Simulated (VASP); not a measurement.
Input:

```
CELL_PARAMETERS angstrom
      0.00000     2.75050     2.75050
      2.75050     0.00000     2.75050
      2.75050     2.75050     0.00000
ATOMIC_POSITIONS crystal
  Ga 0.00000 0.00000 0.00000
  P  0.25000 0.25000 0.25000
```

All values below come from PBE GGA, VASP's PBE PAW potentials (set 64) (plane waves; VASP 6.6.1). Numerical set-up: 480 eV cut-off, 8×8×8 Γ-centred mesh, Gaussian smearing of 0.050 eV, potentials Ga_d P.

Stress in GPa, positive for a compressed cell; the cube axes lie along x, y and z, and the ions stay on their sites.

| strain | σxx | σyy | σzz |
|---|---|---|---|
| none | 0.18 | 0.18 | 0.18 |
| εxx = -1.5 %, εyy = -1.5 % | 3.05 | 3.05 | 1.91 |
| εxx = +1.0 %, εyy = +1.0 %, εzz = +1.0 % | -1.98 | -1.98 | -1.98 |
| εyy = +2.0 %, εzz = +2.0 % | -1.71 | -3.09 | -3.09 |

Problem. Fit C11 and C12 to these rows, and predict the stress for εxx = -2.0 %, εyy = -2.0 %.

Solution. Least squares on Δσ_i = −C11 ε_i − C12 (ε_j + ε_k) over all components shown gives C11 = 122 GPa and C12 = 50 GPa, and so σxx, σyy, σzz = 3.62, 3.62, 2.19 GPa. The run gave 4.10, 4.10, 2.56 GPa; the difference holds the non-linear terms and numerical noise.

Left out are shears, moved atoms, failed runs and, from the fit, strains over 2.5 %.

The compound is GaP in the zinc blende structure.
